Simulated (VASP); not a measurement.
Method: PBEsol GGA, VASP's PBE PAW potentials (set 64) (plane waves; VASP).

VASP ran on this input.

### KPOINTS
```
k-points along high-symmetry lines
15
Line-mode
Reciprocal
  0.000000   0.000000   0.000000 ! GAMMA
  0.500000   0.000000   0.500000 ! X

  0.500000   0.000000   0.500000 ! X
  0.625000   0.250000   0.625000 ! U

  0.375000   0.375000   0.750000 ! K
  0.000000   0.000000   0.000000 ! GAMMA

  0.000000   0.000000   0.000000 ! GAMMA
  0.500000   0.500000   0.500000 ! L

  0.500000   0.500000   0.500000 ! L
  0.500000   0.250000   0.750000 ! W

  0.500000   0.250000   0.750000 ! W
  0.500000   0.000000   0.500000 ! X
```

INCAR:
```
SYSTEM = K2S
PREC = Accurate
ENCUT = 520
EDIFF = 1E-7
NELM = 100
ALGO = Normal
LREAL = .FALSE.
LASPH = .TRUE.
ISMEAR = 0
SIGMA = 0.05
GGA = PS
LWAVE = .FALSE.
LCHARG = .FALSE.
LORBIT = 11
ICHARG = 11
```

POSCAR:
```
K2S
1
    0.0000000000     3.6772965684     3.6772965684
    3.6772965684    -0.0000000000     3.6772965684
    3.6772965684     3.6772965684     0.0000000000
K S
2 1
Direct
  0.2500000000   0.2500000000   0.2500000000
  0.7500000000   0.7500000000   0.7500000000
  1.0000000000   0.0000000000   1.0000000000
```

POTCAR, in this order: K_sv S (PBE.64 set). Program: vasp_std. Read from the step before: CHGCAR.

The resulting files:

File OUTCAR:
```
 ion  position               nearest neighbor table
   1  0.250  0.250  0.250-   3 3.18   3 3.18   3 3.18   3 3.18   2 3.68   2 3.68   2 3.68   2 3.68
                             2 3.68   2 3.68
   2  0.750  0.750  0.750-   3 3.18   3 3.18   3 3.18   3 3.18   1 3.68   1 3.68   1 3.68   1 3.68
                             1 3.68   1 3.68
   3  0.000  0.000  0.000-   1 3.18   2 3.18   2 3.18   2 3.18   2 3.18   1 3.18   1 3.18   1 3.18
  LATTYP: Found a face centered cubic cell.
 ALAT       =     7.3545931368
 Subroutine PRICEL returns:
 Original cell was already a primitive cell.
 Subroutine GETGRP returns: Found 48 space group operations
The static configuration has the point symmetry O_h .
The dynamic configuration has the point symmetry O_h .
 Subroutine INISYM returns: Found 48 space group operations
   k-points           NKPTS =     90   k-points in BZ     NKDIM =     90   number of bands    NBANDS=     16
   number of dos      NEDOS =    301   number of ions     NIONS =      3
   total plane-waves  NPLWV =  64000
   dimension x,y,z NGX =    40 NGY =   40 NGZ =   40
   dimension x,y,z NGXF=    80 NGYF=   80 NGZF=   80
   ions per type =               2   1
   PREC   = accura    normal or accurate (medium, high low for compatibility)
   ISTART =      0    job   : 0-new  1-cont  2-samecut
   ICHARG =     11    charge: 1-file 2-atom 10-const
   ISPIN  =      1    spin polarized calculation?
   LNONCOLLINEAR =      F non collinear calculations
   LSORBIT =      F    spin-orbit coupling
   INIWAV =      1    electr: 0-lowe 1-rand  2-diag
   ENCUT  =  520.0 eV  38.22 Ry    6.18 a.u.   9.67  9.67  9.67*2*pi/ulx,y,z
   NELM   =    100;   NELMIN=  2; NELMDL= -5     # of ELM steps
   EDIFF  = 0.1E-06   stopping-criterion for ELM
   LREAL  =      F    real-space projection
   NLSPLINE    = F    spline interpolate recip. space projectors
   LMAXMIX     =    2 max onsite mixed and CHGCAR
   VOSKOWN=      0    Vosko Wilk Nusair interpolation
   EDIFFG = 0.1E-05   stopping-criterion for IOM
   NSW    =      0    number of steps for IOM
   NBLOCK =      1;   KBLOCK =      1    inner block; outer block
   IBRION =     -1    ionic relax: 0-MD 1-quasi-New 2-CG
   NFREE  =      0    steps in history (QN), initial steepest desc. (CG)
   ISIF   =      2    stress and relaxation
   ISYM   =      2    0-nonsym 1-usesym 2-fastsym
   TEIN   =    0.0    initial temperature
   TEBEG  =    0.0;   TEEND  =   0.0 temperature during run
   SMASS  =  -3.00    Nose mass-parameter (am)
   PSTRESS=    0.0 pullay stress
   NELECT =      24.0000    total number of electrons
   EFERMI =   0.00;   METHOD = LEGACY
   ISMEAR =     0;   SIGMA  =   0.05  broadening in eV -4-tet -1-fermi 0-gaus
   IALGO  =     38    algorithm
   LDIAG  =      T    sub-space diagonalisation (order eigenvalues)
   IMIX   =      4    mixing-type and parameters
     AMIX     =   0.40;   BMIX     =  1.00
     AMIX_MAG =   1.60;   BMIX_MAG =  1.00
     AMIN     =   0.10
   GGA     = PS    functional components
   VOSKOWN =     0    Vosko Wilk Nusair interpolation
   LHFCALC =     F    Hartree Fock is set to
   LHFONE  =     F    Hartree Fock one center treatment
   AEXX    =    0.0000 exact exchange contribution
   IVDW    =     0    specifies the selected vdW correction
   LEPSILON=     F    determine dielectric tensor
   LRPA    =     F    only Hartree local field effects (RPA)
  energy-cutoff  :      520.00
  volume of cell :       99.45
      direct lattice vectors                 reciprocal lattice vectors
     0.000000000  3.677296568  3.677296568    -0.135969452  0.135969452  0.135969452
     3.677296568  0.000000000  3.677296568     0.135969452 -0.135969452  0.135969452
     3.677296568  3.677296568  0.000000000     0.135969452  0.135969452 -0.135969452
 k-point     1 :   0.0000 0.0000 0.0000  plane waves:    2685
 k-point     2 :   0.0357 0.0000 0.0357  plane waves:    2709
 k-point     3 :   0.0714 0.0000 0.0714  plane waves:    2701
 k-point     4 :   0.1071 0.0000 0.1071  plane waves:    2701
 k-point     5 :   0.1429 0.0000 0.1429  plane waves:    2693
 k-point     6 :   0.1786 0.0000 0.1786  plane waves:    2686
 k-point     7 :   0.2143 0.0000 0.2143  plane waves:    2686
...
```

OSZICAR:
```
       N       E                     dE             d eps       ncg     rms          rms(c)
DAV:   1     0.152682130114E+03    0.15268E+03   -0.11204E+04  2880   0.129E+03
DAV:   2     0.399401038348E+01   -0.14869E+03   -0.14680E+03  2960   0.346E+02
DAV:   3    -0.942233845420E+01   -0.13416E+02   -0.13360E+02  5440   0.792E+01
DAV:   4    -0.978976786729E+01   -0.36743E+00   -0.36735E+00  4040   0.120E+01
DAV:   5    -0.980513238103E+01   -0.15365E-01   -0.15364E-01  4840   0.155E+00
DAV:   6    -0.980525405092E+01   -0.12167E-03   -0.12167E-03  4080   0.177E-01
DAV:   7    -0.980525741993E+01   -0.33690E-05   -0.33690E-05  4960   0.211E-02
DAV:   8    -0.980525749289E+01   -0.72967E-07   -0.72971E-07  4376   0.358E-03
   1 F= -.98052575E+01 E0= -.98052575E+01  d E =-.480116E-14
```

### OUTCAR
```
 val. band max:       -0.3807193217   @ k =   0.5000   0.0000   0.5000

 cond. band min:       1.9473274962   @ k =   0.0000   0.0000   0.0000



 k-point     1 :       0.0000    0.0000    0.0000
  band No.  band energies     occupation
      1     -29.3734      2.00000
      2     -29.2814      2.00000
      3     -13.0432      2.00000
      4     -13.0432      2.00000
      5     -13.0432      2.00000
      6     -12.7852      2.00000
      7     -12.7852      2.00000
      8     -12.7852      2.00000
      9      -9.9887      2.00000
     10      -0.6001      2.00000
     11      -0.6001      2.00000
     12      -0.6001      2.00000
     13       1.9473      0.00000
     14       5.0347      0.00000
     15       5.0347      0.00000
     16       7.1399      0.00000

 k-point     2 :       0.0357    0.0000    0.0357
  band No.  band energies     occupation
      1     -29.3730      2.00000
      2     -29.2818      2.00000
      3     -13.0441      2.00000
      4     -13.0441      2.00000
      5     -13.0392      2.00000
      6     -12.7921      2.00000
      7     -12.7847      2.00000
      8     -12.7847      2.00000
      9      -9.9845      2.00000
     10      -0.6163      2.00000
     11      -0.5972      2.00000
     12      -0.5972      2.00000
     13       1.9872      0.00000
     14       5.0287      0.00000
     15       5.0449      0.00000
     16       7.1304      0.00000

 k-point     3 :       0.0714    0.0000    0.0714
  band No.  band energies     occupation
      1     -29.3718      2.00000
      2     -29.2829      2.00000
      3     -13.0466      2.00000
      4     -13.0466      2.00000
      5     -13.0273      2.00000
      6     -12.8123      2.00000
      7     -12.7832      2.00000
      8     -12.7832      2.00000
      9      -9.9723      2.00000
     10      -0.6613      2.00000
     11      -0.5886      2.00000
     12      -0.5886      2.00000
     13       2.1026      0.00000
     14       5.0070      0.00000
...
```

The density is held fixed in this step, so its total energy and stress have no physical meaning.

The compound is K2S in the antifluorite structure. It was relaxed first.
